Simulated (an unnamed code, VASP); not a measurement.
**Cross-check of NaCl between VASP and the unnamed code**

Wanted: the spread between two codes on one cell, functional and k mesh. The cell is generated by rule, not measured, and may not be a known phase. The cell is taken from a series of runs on this material, whose earlier steps may have relaxed, scaled, displaced or heated it; both programs get it as it stands.

Main program and level: unnamed code; plane waves, with VASP 6.6.1 beside it; PBE.

The structure was built from a prototype and need not be the compound's stable phase.

### Step 1. The structure

Symmetry: F-43m, No. 216, cubic system. The conventional cell has a = 6.254 Å, b = 6.254 Å, c = 6.254 Å, α = 90.00°, β = 90.00°, γ = 90.00°. Nearest to Na lie 4 Cl at 2.71 Å. Nearest to Cl lie 4 Na at 2.71 Å. Farther neighbours and most contacts between anions are not listed.

As a file:

```
Na Cl
1.0
     0.00000    3.12719    3.12719
     3.12719    0.00000    3.12719
     3.12719    3.12719    0.00000
Na Cl
1 1
Direct
  0.00000 0.00000 0.00000
  0.25000 0.25000 0.25000
```

### Step 2. VASP: zone-centre phonons, PBE

Second derivatives magnify differences that forces hide, and they need a tight electronic threshold.

Lines of VASP's logs that name or quote its potential files are left out.

INCAR reads:

```
SYSTEM = NaCl
PREC = Accurate
ENCUT = 500
EDIFF = 1E-08
NELM = 120
ISMEAR = 0
SIGMA = 0.01
LREAL = .FALSE.
ALGO = Normal
GGA = PE
NBANDS = 13
LORBIT = 11
LWAVE = .FALSE.
LCHARG = .FALSE.
ISIF = 2
IBRION = 8
LASPH = .TRUE.
GGA_COMPAT = .FALSE.
EFERMI = MIDGAP
KPAR = 2
```

POSCAR reads:

```
NaCl
1.0
    0.0000000000      3.1271925821      3.1271925821
    3.1271925821      0.0000000000      3.1271925821
    3.1271925821      3.1271925821      0.0000000000
Na Cl
1 1
Direct
    0.0000000000      0.0000000000      0.0000000000
    0.2500000000      0.2500000000      0.2500000000
```

KPOINTS reads:

```
Automatic mesh
0
Gamma
8 8 8
0 0 0
```

PAW data sets: Na_pv and Cl (PBE family, release 64).

Started as:

```
mpirun -np 2 vasp_std
```

Numbers of over 12 decimals in the logs are rounded to 6 here.

The program printed:

```text
[banner, memory and clock lines left out]
running    2 mpi-ranks, on    1 nodes
 distrk:  each k-point on    1 cores,    2 groups
 distr:  one band on    1 cores,    1 groups

 POSCAR found type information on POSCAR NaCl
 POSCAR found :  2 types and       2 ions
 LDA part: xc-table for (Slater+PW92), standard interpolation
 POSCAR, INCAR and KPOINTS ok, starting setup
 FFT: planning ... GRIDC
 FFT: planning ... GRID_SOFT
 FFT: planning ... GRID
 WAVECAR not read
 entering main loop
       N       E                     dE             d eps       ncg     rms          rms(c)
DAV:   1     0.971409171021E+02    0.97141E+02   -0.68944E+03   754   0.973E+02
DAV:   2     0.302777674513E+01   -0.94113E+02   -0.87845E+02   800   0.247E+02
DAV:   3    -0.676284547917E+01   -0.97906E+01   -0.97282E+01   934   0.772E+01
DAV:   4    -0.695129037296E+01   -0.18844E+00   -0.18832E+00   909   0.124E+01
DAV:   5    -0.695577278065E+01   -0.44824E-02   -0.44821E-02  1046   0.187E+00    0.235E+00
DAV:   6    -0.664244145525E+01    0.31333E+00   -0.60302E-01   929   0.399E+00    0.172E+00
DAV:   7    -0.662524273187E+01    0.17199E-01   -0.12868E-01   932   0.186E+00    0.116E+00
DAV:   8    -0.664134487302E+01   -0.16102E-01   -0.13717E-02   804   0.926E-01    0.253E-01
DAV:   9    -0.664170822610E+01   -0.36335E-03   -0.32703E-04   989   0.139E-01    0.160E-01
DAV:  10    -0.664289251463E+01   -0.11843E-02   -0.14657E-03   789   0.233E-01    0.639E-02
DAV:  11    -0.664288576935E+01    0.67453E-05   -0.14361E-05  1002   0.423E-02    0.219E-02
DAV:  12    -0.664289633479E+01   -0.10565E-04   -0.12684E-05   814   0.296E-02    0.517E-03
DAV:  13    -0.664289728947E+01   -0.95469E-06   -0.14561E-06   894   0.729E-03    0.667E-04
DAV:  14    -0.664289720547E+01    0.84006E-07   -0.54713E-08   934   0.147E-03    0.121E-03
DAV:  15    -0.664289724496E+01   -0.39497E-07   -0.13203E-08   899   0.972E-04    0.140E-04
DAV:  16    -0.664289724253E+01    0.24297E-08   -0.23393E-10   552   0.172E-04
   1 F= -.66428972E+01 E0= -.66428972E+01  d E =0.000000E+00
 Linear response reoptimize wavefunctions to high precision
DAV:   1    -0.664289724180E+01    0.73760E-09   -0.65265E-11   694   0.630E-05
DAV:   2    -0.664289724182E+01   -0.22737E-10   -0.88466E-12   507   0.257E-05
 Linear response DOF=           2
 Linear response progress:
  Degree of freedom:   1/  2
       N       E                     dE             d eps       ncg     rms          rms(c)
RMM:   1    -0.157954417303E+00   -0.15795E+00   -0.34814E-01  2650   0.593E+00
RMM:   2    -0.161797688302E+00   -0.38433E-02   -0.22914E-02  4092   0.109E+00    0.227E-02
RMM:   3    -0.161906996509E+00   -0.10931E-03   -0.47004E-04  4778   0.181E-01    0.102E-02
RMM:   4    -0.161940069944E+00   -0.33073E-04   -0.46476E-05  5192   0.565E-02    0.286E-03
RMM:   5    -0.161945985289E+00   -0.59153E-05   -0.34240E-06  5509   0.150E-02    0.166E-03
RMM:   6    -0.161952933916E+00   -0.69486E-05   -0.87834E-07  4950   0.579E-03    0.394E-04
RMM:   7    -0.161953256618E+00   -0.32270E-06   -0.36085E-07  5632   0.222E-03    0.323E-04
RMM:   8    -0.161952754399E+00    0.50222E-06    0.80286E-08  5162   0.108E-03    0.121E-04
RMM:   9    -0.161952587235E+00    0.16716E-06    0.48813E-08  5762   0.588E-04    0.534E-05
RMM:  10    -0.161952477829E+00    0.10941E-06    0.88783E-08  5659   0.299E-04    0.110E-05
RMM:  11    -0.161952483044E+00   -0.52151E-08    0.52798E-08  5817   0.179E-04    0.675E-06
 first order change of Fermi-energy  -0.12125E+00
 force on displaced ion       1 direction 1 :  -1.780  -0.000  -0.000
 Linear response progress:
  Degree of freedom:   2/  2
       N       E                     dE             d eps       ncg     rms          rms(c)
RMM:   1    -0.197459916670E+00   -0.19746E+00    0.24819E-02  5308   0.233E+00
RMM:   2    -0.197481158756E+00   -0.21242E-04   -0.20974E-03  4834   0.480E-01    0.658E-02
RMM:   3    -0.198200747243E+00   -0.71959E-03   -0.18890E-04  4831   0.115E-01    0.304E-02
RMM:   4    -0.198892856598E+00   -0.69211E-03   -0.90197E-05  4214   0.636E-02    0.136E-02
RMM:   5    -0.198930258899E+00   -0.37402E-04   -0.72341E-06  4697   0.251E-02    0.408E-03
RMM:   6    -0.198921400869E+00    0.88580E-05   -0.62669E-07  4943   0.669E-03    0.230E-03
RMM:   7    -0.198928241926E+00   -0.68411E-05   -0.32256E-07  4471   0.360E-03    0.438E-04
RMM:   8    -0.198919233662E+00    0.90083E-05   -0.31288E-08  4910   0.122E-03    0.385E-04
RMM:   9    -0.198916594319E+00    0.26393E-05   -0.19516E-08  4673   0.622E-04    0.140E-04
RMM:  10    -0.198918509780E+00   -0.19155E-05   -0.36777E-09  4907   0.289E-04    0.203E-05
RMM:  11    -0.198918626741E+00   -0.11696E-06    0.45263E-07  4952   0.140E-04    0.116E-05
RMM:  12    -0.198918557555E+00    0.69186E-07    0.81760E-07  5346   0.787E-05    0.379E-06
RMM:  13    -0.198918528980E+00    0.28575E-07    0.35904E-07  5014   0.626E-05    0.964E-07
RMM:  14    -0.198918519692E+00    0.92884E-08    0.30203E-07  4636   0.574E-05    0.431E-07
RMM:  15    -0.198918511903E+00    0.77886E-08    0.31085E-07  4213   0.549E-05    0.234E-07
RMM:  16    -0.198918511984E+00   -0.80469E-10    0.31770E-07  3221   0.541E-05    0.155E-07
RMM:  17    -0.198918513004E+00   -0.10205E-08    0.32507E-07  2827   0.538E-05    0.402E-08
 first order change of Fermi-energy   0.12145E+00
 force on displaced ion       2 direction 1 :  -1.774   0.000   0.000
 Linear response finished
```

OUTCAR, selected parts (step 2):

```text
ion  position               nearest neighbor table
   1  0.000  0.000  0.000-   2 2.71   2 2.71   2 2.71   2 2.71
   2  0.250  0.250  0.250-   1 2.71   1 2.71   1 2.71   1 2.71

  LATTYP: Found a face centered cubic cell.
 ALAT       =     6.2543851642

 Subroutine GETGRP returns: Found 24 space group operations
 (whereof 24 operations were pure point group operations)

The static configuration has the point symmetry T_d .

 Found     29 irreducible k-points:

   k-points           NKPTS =     29   k-points in BZ     NKDIM =     29   number of bands    NBANDS=     13

   dimension x,y,z NGX =    32 NGY =   32 NGZ =   32
   dimension x,y,z NGXF=    64 NGYF=   64 NGZF=   64

   ENCUT  =  500.0 eV  36.75 Ry    6.06 a.u.   8.06  8.06  8.06*2*pi/ulx,y,z

   NELECT =      14.0000    total number of electrons

 k-points in reciprocal lattice and weights: Automatic mesh
   0.00000000  0.00000000  0.00000000       0.002
   0.12500000  0.00000000  0.00000000       0.016
   0.25000000  0.00000000  0.00000000       0.016
   0.37500000  0.00000000  0.00000000       0.016
   0.50000000  0.00000000  0.00000000       0.008
   0.12500000  0.12500000  0.00000000       0.012
   0.25000000  0.12500000  0.00000000       0.047
   0.37500000  0.12500000  0.00000000       0.047
   0.50000000  0.12500000  0.00000000       0.047
[...]
-0.37500000  0.50000000  0.12500000       0.023
  -0.25000000  0.50000000  0.25000000       0.012

 average (electrostatic) potential at core
       1 -49.0540       2 -94.9874

  Total       -0.0129405     -0.0129405     -0.0129405     -0.0000000     -0.0000000      0.0000000
  in kB       -0.3389762     -0.3389762     -0.3389762     -0.0000000     -0.0000000      0.0000000
  external PRESSURE =      -0.3389762 kB  Pullay stress =       0.0000000 kB

  energy-cutoff  :      500.00
  volume of cell :       61.16
      direct lattice vectors                 reciprocal lattice vectors
     0.000000000  3.127192582  3.127192582    -0.159887819  0.159887819  0.159887819
     3.127192582  0.000000000  3.127192582     0.159887819 -0.159887819  0.159887819
     3.127192582  3.127192582  0.000000000     0.159887819  0.159887819 -0.159887819

 POSITION                                       TOTAL-FORCE (eV/Angst)
 -----------------------------------------------------------------------------------
      0.00000      0.00000      0.00000         0.000000      0.000000      0.000000
      1.56360      1.56360      1.56360        -0.000000     -0.000000     -0.000000
 -----------------------------------------------------------------------------------
    total drift:                                0.000000      0.000000      0.000000

 Eigenvectors and eigenvalues of the dynamical matrix
 ----------------------------------------------------

   1 f  =    5.581359 THz    35.068712 2PiTHz  186.174093 cm-1    23.082635 meV
             X         Y         Z           dx          dy          dz
      0.000000  0.000000  0.000000     0.779373    0.000000    0.000000
      1.563596  1.563596  1.563596    -0.626560    0.000000    0.000000

   2 f  =    5.581359 THz    35.068712 2PiTHz  186.174093 cm-1    23.082635 meV
             X         Y         Z           dx          dy          dz
      0.000000  0.000000  0.000000     0.000000   -0.779373    0.000000
      1.563596  1.563596  1.563596     0.000000    0.626560    0.000000

   3 f  =    5.581359 THz    35.068712 2PiTHz  186.174093 cm-1    23.082635 meV
             X         Y         Z           dx          dy          dz
      0.000000  0.000000  0.000000    -0.000000   -0.000000   -0.779373
      1.563596  1.563596  1.563596    -0.000000   -0.000000    0.626560

   4 f/i=    0.004558 THz     0.028637 2PiTHz    0.152031 cm-1     0.018849 meV
             X         Y         Z           dx          dy          dz
      0.000000  0.000000  0.000000     0.187678   -0.430814   -0.414431
      1.563596  1.563596  1.563596     0.233452   -0.535887   -0.515508

   5 f/i=    0.004558 THz     0.028637 2PiTHz    0.152031 cm-1     0.018849 meV
             X         Y         Z           dx          dy          dz
      0.000000  0.000000  0.000000     0.055950   -0.419810    0.461743
      1.563596  1.563596  1.563596     0.069596   -0.522198    0.574359

   6 f/i=    0.004558 THz     0.028637 2PiTHz    0.152031 cm-1     0.018849 meV
             X         Y         Z           dx          dy          dz
      0.000000  0.000000  0.000000     0.595167    0.175317    0.087278
      1.563596  1.563596  1.563596     0.740324    0.218075    0.108565

 ELASTIC MODULI CONTR FROM IONIC RELAXATION (kBar)
 Direction    XX          YY          ZZ          XY          YZ          ZX
 --------------------------------------------------------------------------------
 XX          -0.0000      0.0000      0.0000     -0.0000      0.0000     -0.0000
 YY           0.0000     -0.0000     -0.0000     -0.0000     -0.0000     -0.0000
 ZZ           0.0000     -0.0000     -0.0000      0.0000     -0.0000     -0.0000
 XY          -0.0000     -0.0000      0.0000    -90.5843      0.0000      0.0000
 YZ           0.0000     -0.0000     -0.0000      0.0000    -90.5843      0.0000
 ZX          -0.0000     -0.0000     -0.0000      0.0000      0.0000    -90.5843
 --------------------------------------------------------------------------------
```

[end of part 1 of 2]

[Lines on the potential files, build, host, timing and source positions are cut from VASP's logs without a mark.]

[Logs are printed without paths, hosts, clocks, repeated set-up lines and the standing remarks that a program may print on its own settings, such as how far it seeks lower states.]

[Hosts, paths, dates, database ids (printed as entryN), source tags and the programs' standing remarks are cut or masked in the printed files.]

[VASP runs that did not converge can be left out without a line of their own.]
